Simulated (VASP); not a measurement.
Output of a VASP run:

### OSZICAR
```
       N       E                     dE             d eps       ncg     rms          rms(c)
DAV:   1     0.691507799533E+00    0.69151E+00   -0.77460E+02  2465   0.466E+02
DAV:   2    -0.176857191223E+01   -0.24601E+01   -0.23573E+01  3395   0.603E+01
DAV:   3    -0.189937507008E+01   -0.13080E+00   -0.12655E+00  3155   0.100E+01
DAV:   4    -0.190205021806E+01   -0.26751E-02   -0.26751E-02  3185   0.140E+00
DAV:   5    -0.190208550712E+01   -0.35289E-04   -0.35289E-04  3195   0.135E-01    0.192E-01
DAV:   6    -0.190108473729E+01    0.10008E-02   -0.32649E-04  3840   0.105E-01    0.111E-01
DAV:   7    -0.190064803465E+01    0.43670E-03   -0.77803E-04  3940   0.173E-01    0.294E-02
DAV:   8    -0.190064628701E+01    0.17476E-05   -0.10267E-05  2530   0.408E-02    0.124E-03
DAV:   9    -0.190064405378E+01    0.22332E-05   -0.68585E-07  3750   0.106E-02    0.488E-04
DAV:  10    -0.190064294033E+01    0.11134E-05   -0.36426E-08  1435   0.226E-03    0.739E-04
DAV:  11    -0.190064315102E+01   -0.21069E-06   -0.80993E-09  1345   0.137E-03    0.262E-05
DAV:  12    -0.190064316465E+01   -0.13626E-07   -0.11639E-09  1280   0.557E-04
   1 F= -.19006432E+01 E0= -.19004968E+01  d E =-.439057E-03
```

OUTCAR:
```
------------------------ aborting loop because EDIFF is reached ----------------------------------------
  FORCE on cell =-STRESS in cart. coord.  units (eV):
  Direction    XX          YY          ZZ          XY          YZ          ZX
  --------------------------------------------------------------------------------------
  Total        0.0976620      0.0579834      0.0579834      0.0000000      0.0000000      0.0000000
  in kB        8.0875757      4.8017172      4.8017172      0.0000000      0.0000000      0.0000000
  external PRESSURE =       5.8970034 kB  Pullay stress =       0.0000000 kB
  volume of cell :       19.35
      direct lattice vectors                 reciprocal lattice vectors
    -1.714096331  1.679814404  1.679814404     0.000000000  0.297651930  0.297651930
     1.714096331 -1.679814404  1.679814404     0.291698892  0.000000000  0.297651930
     1.714096331  1.679814404 -1.679814404     0.291698892  0.297651930  0.000000000
 POSITION                                       TOTAL-FORCE (eV/Angst)
 -----------------------------------------------------------------------------------
      0.00000      0.00000      0.00000         0.000000     -0.000000      0.000000
 -----------------------------------------------------------------------------------
    total drift:                               -0.000000     -0.000000      0.000000
  FREE ENERGIE OF THE ION-ELECTRON SYSTEM (eV)
  ---------------------------------------------------
  free  energy   TOTEN  =        -1.9006431646 eV

  energy  without entropy=       -1.9002041074  energy(sigma->0) =       -1.90049681
```
(Selected blocks of OUTCAR.)

**POSCAR**
```
Li
1
   -1.7140963307     1.6798144041     1.6798144041
    1.7140963307    -1.6798144041     1.6798144041
    1.7140963307     1.6798144041    -1.6798144041
Li
1
Direct
  0.0000000000   0.0000000000   0.0000000000
```

Write an INCAR and KPOINTS that could have produced this output.

One answer among several that fit: the input of the run itself, PBE GGA, plane waves, VASP's PBE PAW potentials (set 64).

### INCAR
```
# general
SYSTEM = Li
PREC   = Accurate
ENCUT  = 600   # plane-wave cut-off (eV)
LREAL  = .FALSE.   # projection in real space or not
LASPH  = .TRUE.   # aspherical one-centre terms

# electronic loop
EDIFF  = 1E-7
NELM   = 100   # most electronic steps
ALGO   = Normal   # blocked Davidson

# smearing
ISMEAR = 1
SIGMA  = 0.1   # width (eV)

# functional
GGA    = PE

# ions
ISIF   = 2   # forces and stress, cell fixed

# output
LWAVE  = .FALSE.
LCHARG = .FALSE.
```

**KPOINTS**
```
Automatic mesh
0
Gamma
14 14 14
0 0 0
```

POTCAR, in this order: Li_sv (PBE.64 set). Program: vasp_std.

The compound is Li in the bcc structure. This cell was strained or had an atom moved on purpose.
